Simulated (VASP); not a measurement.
```xyz
3
Lattice="1.9784 -3.4267 0.0000 1.9784 3.4267 0.0000 0.0000 0.0000 4.9764" Properties=species:S:1:pos:R:3 pbc="T T T"
Te     1.9784     1.1422     1.3104
Te     1.9784    -1.1422     3.6660
Pt     1.9784    -3.4267     0.0000
```

Method: MS2 meta-GGA, VASP's PBE PAW potentials (set 64) (plane waves; VASP). Settings: 520 eV cut-off, 9×9×6 Γ-centred mesh, first-order Methfessel-Paxton smearing of 0.10 eV, potentials Te Pt.

Problem. The ions and cell shape at fixed volume are relaxed. Predict the relaxed structure.

Solution. 
```xyz
3
Lattice="1.9942 -3.4540 0.0000 1.9942 3.4540 0.0000 0.0000 0.0000 4.8980" Properties=species:S:1:pos:R:3 pbc="T T T"
Te     1.9942     1.1513     1.3299
Te     1.9942    -1.1513     3.5681
Pt     0.0000     0.0000     0.0000
```
Space group P-3m1 (164), at a tolerance of 0.03 Å.

Problem. How much energy does the relaxation gain?

Solution. The energy (σ→0) changes by -10.1 meV/atom, in 6 ionic steps.

The compound is PtTe2 in the 1T layered structure. This cell is one point of a volume scan, at 0.94 of the reference volume. Symmetry was kept, so distortions that lower it aren't found.
